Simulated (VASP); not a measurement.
Write the native input for VASP 6.6.1 that does the following.

- Task: relaxation of the atoms
- Functional: PBE
- Dispersion: D3(BJ)
- Potentials or basis: VASP PAW PBE potentials, release 64 (Ta_pv, S, F)
- Cutoff: 520 eV
- k mesh: 2 × 2 × 1
- Occupations: fermi-dirac, width 0.15 eV
- Spin: no spin polarisation
- Dipole correction: no
- Further INCAR settings: ALGO = Fast; EDIFF = 1e-06; IBRION = 2; EDIFFG = -0.08; NSW = 45

The structure of Ta4S8F lies in POSCAR:

```
Ta4S8F
1.0
    6.6800000000      0.0000000000      0.0000000000
   -3.3400000000      5.7850500000      0.0000000000
    0.0000000000      0.0000000000     14.1500000000
Ta S F
4 8 1
Direct
    0.0000000000      0.0000000000      0.1819788000
    0.0000000000      0.5000000000      0.1819788000
    0.5000000000      0.0000000000      0.1819788000
    0.5000000000      0.5000000000      0.1819788000
    0.3333333000      0.1666667000      0.2932862000
    0.3333333000      0.1666667000      0.0706714000
    0.3333333000      0.6666667000      0.2932862000
    0.3333333000      0.6666667000      0.0706714000
    0.8333333000      0.1666667000      0.2932862000
    0.8333333000      0.1666667000      0.0706714000
    0.8333333000      0.6666667000      0.2932862000
    0.8333333000      0.6666667000      0.0706714000
    0.0703134000      0.9419966000      0.3371025000
```

The cell was built by a generator and needn't be a form met in nature.

These files were run (other wordings do the same):

INCAR

```
PREC = Accurate
ENCUT = 520
EDIFF = 1E-6
ISMEAR = -1
SIGMA = 0.15
LREAL = F
LASPH = T
NELM = 100
ALGO = Fast
ISIF = 2
LWAVE = F
LCHARG = F
GGA = PE
IVDW = 12
IBRION = 2
NSW = 45
EDIFFG = -0.08
```

KPOINTS

```
Automatic mesh
0
Gamma
  2 2 1
```

Potentials or basis: VASP PAW PBE potentials, release 64 (Ta_pv, S, F).

The run is started by

```sh
$ cat potpaw_PBE.64/Ta_pv/POTCAR potpaw_PBE.64/S/POTCAR potpaw_PBE.64/F/POTCAR > POTCAR
$ mpirun -np 1 vasp_std > vasp.out
```

Results of the run:

```json
{
 "Energy gained by relaxing": "182.9 meV/atom",
 "Ionic steps": "22",
 "Largest force after relaxing": "0.074 eV/Å",
 "Band gap on the k mesh": "none (metal or under the smearing width)",
 "Dispersion energy per atom": "-0.273 eV"
}
```

Caveat: the k mesh is coarse (spacing up to 0.54 Å⁻¹), so the values aren't converged; an odd number of electrons without spin polarisation forces a metal; a magnetic or distorted state may lie lower; the relaxation stopped at a loose force limit of 0.08 eV/Å, so its end isn't a converged minimum.

Wall time 49 min on 1 thread of Intel(R) Xeon(R) Platinum 8488C (Sapphire Rapids), on a shared host, peak memory 0.7 GiB.
